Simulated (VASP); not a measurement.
Output of a VASP run:

File OSZICAR:
```
       N       E                     dE             d eps       ncg     rms          rms(c)
DAV:   1     0.296707502441E+03    0.29671E+03   -0.22706E+04  1232   0.101E+03
DAV:   2    -0.245242751946E+02   -0.32123E+03   -0.31408E+03  1265   0.295E+02
DAV:   3    -0.416576302010E+02   -0.17133E+02   -0.17018E+02  1237   0.582E+01
DAV:   4    -0.420689199239E+02   -0.41129E+00   -0.41059E+00  1261   0.851E+00
DAV:   5    -0.420792808170E+02   -0.10361E-01   -0.10354E-01  1303   0.117E+00    0.230E+01
DAV:   6    -0.408244795302E+02    0.12548E+01   -0.19558E+01  1074   0.216E+01    0.756E+00
DAV:   7    -0.402899521921E+02    0.53453E+00   -0.11534E+01  1107   0.152E+01    0.628E+00
DAV:   8    -0.399479805362E+02    0.34197E+00   -0.14696E+00  1266   0.613E+00    0.159E+00
DAV:   9    -0.399505806245E+02   -0.26001E-02   -0.16648E-01  1319   0.188E+00    0.883E-01
DAV:  10    -0.399459725911E+02    0.46080E-02   -0.34317E-02  1290   0.101E+00    0.139E-01
DAV:  11    -0.399463488323E+02   -0.37624E-03   -0.12413E-03  1203   0.170E-01    0.575E-02
DAV:  12    -0.399463885394E+02   -0.39707E-04   -0.42471E-04  1261   0.111E-01    0.185E-02
DAV:  13    -0.399464176143E+02   -0.29075E-04   -0.48242E-05  1188   0.331E-02    0.105E-02
DAV:  14    -0.399464203692E+02   -0.27549E-05   -0.11291E-05  1169   0.157E-02    0.208E-03
DAV:  15    -0.399464205489E+02   -0.17973E-06   -0.48079E-07   819   0.350E-03
   1 F= -.39946421E+02 E0= -.39946421E+02  d E =-.273705E-46
```

### OUTCAR
```
------------------------ aborting loop because EDIFF is reached ----------------------------------------
  FORCE on cell =-STRESS in cart. coord.  units (eV):
  Direction    XX          YY          ZZ          XY          YZ          ZX
  --------------------------------------------------------------------------------------
  Total       -1.3292585     -1.3292581     -0.0941583      0.0000000     -0.0000000      0.0000000
  in kB      -15.6696299    -15.6696254     -1.1099610      0.0000000     -0.0000000      0.0000000
  external PRESSURE =     -10.8164054 kB  Pullay stress =       0.0000000 kB
  volume of cell :      135.91
      direct lattice vectors                 reciprocal lattice vectors
     3.348990000  0.000000000  0.000000000     0.298597488  0.172395365  0.000000000
    -1.674495000  2.900310000  0.000000000     0.000000000  0.344790729  0.000000000
     0.000000000  0.000000000 13.992748000     0.000000000  0.000000000  0.071465591
  FREE ENERGIE OF THE ION-ELECTRON SYSTEM (eV)
  ---------------------------------------------------
  free  energy   TOTEN  =       -39.9464205489 eV

  energy  without entropy=      -39.9464205489  energy(sigma->0) =      -39.94642055
```
(Selected blocks of OUTCAR.)

POSCAR:
```
MoSe2
1
    3.3489900000     0.0000000000     0.0000000000
   -1.6744950000     2.9003100000     0.0000000000
    0.0000000000     0.0000000000    13.9927480000
Mo Se
2 4
Direct
  0.0000000000   0.0000000000   0.2500000000
  0.0000000000   0.0000000000   0.7500000000
  0.3333330000   0.6666670000   0.3689500000
  0.6666670000   0.3333330000   0.6310500000
  0.6666670000   0.3333330000   0.8689500000
  0.3333330000   0.6666670000   0.1310500000
```

### Question
Write an INCAR and KPOINTS that could have produced this output.

### Answer
Several could match; the one computed here: the input of the run itself, PBE GGA, plane waves, VASP's PBE PAW potentials (set 64).

INCAR:
```
SYSTEM  =  MoSe2
ENCUT  =  300
LREAL  =  F   ! projection in real space or not
LCHARG  =  F
SIGMA  =  0.01
LASPH  =  T   ! aspherical one-centre terms
GGA  =  PE
LMAXMIX  =  4   ! l cut-off of mixed one-centre charges
NELM  =  100
PREC  =  Accurate
ISIF  =  2
ALGO  =  Normal   ! blocked Davidson
EDIFF  =  1E-6   ! SCF stop (eV)
LWAVE  =  F
ISMEAR  =  0   ! Gaussian
```

### KPOINTS
```
Automatic mesh
0
Gamma
7 7 2
0 0 0
```

POTCAR, in this order: Mo_sv Se (PBE.64 set). Program: vasp_std.

At this cut-off the stress carries a Pulay error, which pulls relaxed volumes low.

The structure comes from a computed database's MoSe2 entry; how it stands against other phases isn't given here. The cell was not relaxed at this level.
